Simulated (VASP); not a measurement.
# LuSb (F-43m) in VASP: single point with r2SCAN

Aim: the single point of LuSb with r2SCAN.

Everything below comes from runs of VASP 6.6.1. Logs are shortened: lines on timing, memory, paths and dates and some standing lists are left out, and cuts for length are marked.

## 1. The cell of the first run

Symmetry: F-43m, No. 216, cubic system. The conventional cell has a = 6.804 Å, b = 6.804 Å, c = 6.804 Å, α = 90.00°, β = 90.00°, γ = 90.00°. Within 3.9 Å of Lu (site symmetry -43m) lie 4 Sb at 2.95 Å. Sb (site symmetry -43m) has 4 Lu at 2.95 Å within 3.9 Å.

## 2. Single point, r2SCAN

Contents of POSCAR:

```
LuSb
1.0
    0.0000000000      3.4020389099      3.4020389099
    3.4020389099      0.0000000000      3.4020389099
    3.4020389099      3.4020389099      0.0000000000
Lu Sb
1 1
Direct
    0.0000000000      0.0000000000      0.0000000000
    0.2500000000      0.2500000000      0.2500000000
```

Contents of INCAR.step1:

```
PREC = Accurate
ENCUT = 550
ISMEAR = 0
SIGMA = 0.01
LREAL = False
LASPH = True
NELM = 120
NBANDS = 27
GGA = PE
ALGO = Normal
EDIFF = 1E-5
LWAVE = True
LCHARG = False
GGA_COMPAT = False
```

Contents of INCAR.step2:

```
PREC = Accurate
ENCUT = 550
EDIFF = 1E-6
ISMEAR = 0
SIGMA = 0.01
LREAL = False
LASPH = True
NELM = 120
ALGO = Normal
ISIF = 2
LWAVE = False
LCHARG = False
METAGGA = R2SCAN
LMIXTAU = True
NBANDS = 27
ISTART = 1
GGA_COMPAT = False
```

Contents of KPOINTS:

```
Automatic mesh
0
Gamma
  6 6 6
```

Potentials or basis: VASP PAW PBE potentials, release 64 (Lu, Sb_d_GW).

Started as:

```
$ cat potpaw_PBE.64/Lu/POTCAR potpaw_PBE.64/Sb_d_GW/POTCAR > POTCAR
$ cp INCAR.step1 INCAR
$ mpirun -np 1 vasp_std > vasp.out
$ cp INCAR.step2 INCAR
$ mpirun -np 1 vasp_std > vasp.out
```

OUTCAR:

```text
PREC = Accurate
   ENCUT = 550
   EDIFF = 1E-6
   ISMEAR = 0
   LREAL = False
   LASPH = True
   NELM = 120
   ISIF = 2
   METAGGA = R2SCAN
   ISTART = 1

 ion  position               nearest neighbor table
   1  0.000  0.000  0.000-   2 2.95   2 2.95   2 2.95   2 2.95
   2  0.250  0.250  0.250-   1 2.95   1 2.95   1 2.95   1 2.95

  LATTYP: Found a face centered cubic cell.
 ALAT       =     6.8040778198

  Lattice vectors:

 A1 = (   0.0000000000,   3.4020389099,   3.4020389099)
 A2 = (   3.4020389099,   0.0000000000,   3.4020389099)
 A3 = (   3.4020389099,   3.4020389099,   0.0000000000)

Analysis of symmetry for initial positions (statically):
=====================================================================
 Subroutine PRICEL returns:
 Original cell was already a primitive cell.

 Routine SETGRP: Setting up the symmetry group for a
 face centered cubic supercell.

 Subroutine GETGRP returns: Found 24 space group operations
 (whereof 24 operations were pure point group operations)
 out of a pool of 48 trial point group operations.

The static configuration has the point symmetry T_d .

Analysis of symmetry for dynamics (positions and initial velocities):
=====================================================================
 Subroutine PRICEL returns:
 Original cell was already a primitive cell.

 Routine SETGRP: Setting up the symmetry group for a
 face centered cubic supercell.

 Subroutine GETGRP returns: Found 24 space group operations
 (whereof 24 operations were pure point group operations)
 out of a pool of 48 trial point group operations.

The dynamic configuration has the point symmetry T_d .

 Subroutine INISYM returns: Found 24 space group operations
 (whereof 24 operations are pure point group operations),
 and found     1 'primitive' translations

----------------------------------------------------------------------------------------

                                     Primitive cell

  volume of cell :      78.7495

  direct lattice vectors                    reciprocal lattice vectors
     0.000000000  3.402038910  3.402038910    -0.146970688  0.146970688  0.146970688
     3.402038910  0.000000000  3.402038910     0.146970688 -0.146970688  0.146970688
     3.402038910  3.402038910  0.000000000     0.146970688  0.146970688 -0.146970688

[... 67 lines left out ...]
   ICHARG =      0    charge: 1-file 2-atom 10-const
   ISPIN  =      1    spin polarized calculation?
   LNONCOLLINEAR =      F non collinear calculations
   LSORBIT =      F    spin-orbit coupling
   LASPH  =      T    aspherical Exc in radial PAW
   ENCUT  =  550.0 eV  40.42 Ry    6.36 a.u.   9.20  9.20  9.20*2*pi/ulx,y,z
   NELM   =    120;   NELMIN=  2; NELMDL=  0     # of ELM steps
   EDIFF  = 0.1E-05   stopping-criterion for ELM
   LREAL  =      F    real-space projection
   EDIFFG = 0.1E-04   stopping-criterion for IOM
   NSW    =      0    number of steps for IOM
   IBRION =     -1    ionic relax: 0-MD 1-quasi-New 2-CG
   NFREE  =      0    steps in history (QN), initial steepest desc. (CG)
   ISIF   =      2    stress and relaxation
   ISYM   =      2    0-nonsym 1-usesym 2-fastsym
   POTIM  = 0.5000    time-step for ionic-motion
   TEBEG  =    0.0;   TEEND  =   0.0 temperature during run
   PSTRESS=    0.0 pullay stress
   NELECT =      40.0000    total number of electrons
   NUPDOWN=      -1.0000    fix difference up-down
   EMIN   =  10.00;   EMAX   =-10.00  energy-range for DOS
   EFERMI =   0.00;   METHOD = LEGACY
   ISMEAR =     0;   SIGMA  =   0.01  broadening in eV -4-tet -1-fermi 0-gaus
   EFERMI_NEDOS =   21; number of points for ismear=-14 and -15
   IALGO  =     38    algorithm
   IMIX   =      4    mixing-type and parameters
     AMIX     =   0.40;   BMIX     =  1.00
     AMIX_MAG =   1.60;   BMIX_MAG =  1.00
  volume/ion in A,a.u.               =      39.37       265.71
  Fermi-wavevector in a.u.,A,eV,Ry     =   1.306208  2.468375 23.213966  1.706178
  Thomas-Fermi vector in A             =   2.437025
   LORBIT       =      0    0 simple, 1 ext, 2 COOP (PROOUT), +10 PAW based schemes
   METAGGA = R2SCAN    functional components
   LHFCALC =     F    Hartree Fock is set to
   AEXX    =    0.0000 exact exchange contribution
   IVDW    =     0    specifies the selected vdW correction
   LEPSILON=     F    determine dielectric tensor
   LRPA    =     F    only Hartree local field effects (RPA)
 non-spin polarized calculation
 Gauss-broadening in eV      SIGMA  =   0.01
  energy-cutoff  :      550.00
  volume of cell :       78.75
 maximum number of plane-waves:      2332
 NGX is ok and might be reduce to    40
   NGX = 19   NGY = 19   NGZ = 19

 number of electron      40.0000000 magnetization

 Free energy of the ion-electron system (eV)
  ---------------------------------------------------
  ext. energy  EPLUGINS =         0.00000000
  ---------------------------------------------------
  free energy    TOTEN  =       -65.23408402 eV

  energy without entropy =      -65.23408402  energy(sigma->0) =      -65.23408402

 E-fermi :   0.6592     XC(G=0):  -9.2400

 val. band max:        0.4451136634   @ k =   0.5000   0.5000   0.0000
 cond. band min:       2.2936747034   @ k =   0.5000   0.5000   0.0000
 fundamental gap:      1.8485610400
 Fermi energy:         0.6591718981

 k-point     1 :       0.0000    0.0000    0.0000
  band No.  band energies     occupation
      1     -57.0415      2.00000
      2     -27.1563      2.00000
      3     -27.1563      2.00000
      4     -27.1563      2.00000
      5     -26.7431      2.00000
      6     -26.7431      2.00000
[... 469 lines left out ...]
     26       8.8488      0.00000
     27       8.9180      0.00000

------------------------ aborting loop because EDIFF is reached ----------------------------------------

  FORCE on cell =-STRESS in cart. coord.  units (eV):
  Direction    XX          YY          ZZ          XY          YZ          ZX
  --------------------------------------------------------------------------------------
  -------------------------------------------------------------------------------------
  Total        0.0534084      0.0534084      0.0534084      0.0000000      0.0000000      0.0000000
  in kB        1.0866071      1.0866071      1.0866071      0.0000000      0.0000000      0.0000000
  external PRESSURE =       1.0866071 kB  Pullay stress =       0.0000000 kB

 VOLUME and BASIS-vectors are now :
 -----------------------------------------------------------------------------
  energy-cutoff  :      550.00
  volume of cell :       78.75
      direct lattice vectors                 reciprocal lattice vectors
     0.000000000  3.402038910  3.402038910    -0.146970688  0.146970688  0.146970688
     3.402038910  0.000000000  3.402038910     0.146970688 -0.146970688  0.146970688
     3.402038910  3.402038910  0.000000000     0.146970688  0.146970688 -0.146970688

 POSITION                                       TOTAL-FORCE (eV/Angst)
 -----------------------------------------------------------------------------------
      0.00000      0.00000      0.00000        -0.000000     -0.000000     -0.000000
      1.70102      1.70102      1.70102         0.000000      0.000000      0.000000
 -----------------------------------------------------------------------------------
    total drift:                                0.000000      0.000000      0.000000

  FREE ENERGIE OF THE ION-ELECTRON SYSTEM (eV)
  ---------------------------------------------------
  free  energy   TOTEN  =       -65.2340840224 eV

  energy  without entropy=      -65.2340840224  energy(sigma->0) =      -65.23408402
```

OUTCAR.step1:

```text
PREC = Accurate
   ENCUT = 550
   ISMEAR = 0
   LREAL = False
   LASPH = True
[... 691 lines left out ...]
      0.00000      0.00000      0.00000        -0.000000     -0.000000     -0.000000
      1.70102      1.70102      1.70102         0.000000      0.000000      0.000000
 -----------------------------------------------------------------------------------
    total drift:                                0.000000      0.000000      0.000000

  FREE ENERGIE OF THE ION-ELECTRON SYSTEM (eV)
  ---------------------------------------------------
  free  energy   TOTEN  =        -9.6898715425 eV

  energy  without entropy=       -9.6898715425  energy(sigma->0) =       -9.68987154
```

OSZICAR.step1:

```text
N       E                     dE             d eps       ncg     rms          rms(c)
DAV:   1     0.286997924890E+03    0.28700E+03   -0.15088E+04  1177   0.111E+04
DAV:   2     0.389263820263E+02   -0.24807E+03   -0.24157E+03  1277   0.119E+03
DAV:   3    -0.623564546038E+01   -0.45162E+02   -0.44905E+02  1390   0.232E+02
DAV:   4    -0.100452399610E+02   -0.38096E+01   -0.37982E+01  1590   0.455E+01
DAV:   5    -0.101925410826E+02   -0.14730E+00   -0.14683E+00  1312   0.824E+00    0.552E+00
DAV:   6    -0.974445250508E+01    0.44809E+00   -0.11353E+00  1648   0.270E+01    0.254E+00
DAV:   7    -0.968043477414E+01    0.64018E-01   -0.39718E-01  1280   0.162E+01    0.698E-01
DAV:   8    -0.968734295621E+01   -0.69082E-02   -0.73294E-02  1400   0.172E+01    0.267E-01
DAV:   9    -0.968928947444E+01   -0.19465E-02   -0.77192E-03  1412   0.144E+00    0.161E-01
DAV:  10    -0.968980840315E+01   -0.51893E-03   -0.11631E-03  1344   0.200E+00    0.387E-02
DAV:  11    -0.968985845913E+01   -0.50056E-04   -0.12432E-04  1392   0.450E-01    0.122E-02
DAV:  12    -0.968987101063E+01   -0.12551E-04   -0.33370E-05   920   0.214E-01    0.700E-03
DAV:  13    -0.968987154249E+01   -0.53187E-06   -0.37431E-06   640   0.103E-01
   1 F= -.96898715E+01 E0= -.96898715E+01  d E =-.633423E-41
```

Wall time 3.7 min (1 thread of Intel Xeon Platinum 8375C at 2.90GHz (Ice Lake), shared host); peak memory 0.29 GiB.

Results:

| Property | Result |
| --- | --- |
| Free energy | -65.2341 eV |
| Pressure | 0.1 GPa |
| Band gap on the k mesh | 1.85 eV |

Caveat: the structure was generated, so it needn't be the stable form of LuSb; the PAW data sets were made with another functional, which shifts forces and pressure a little; spin-orbit coupling is left out, which moves the levels of the heavy elements. A k mesh can miss the band edges.
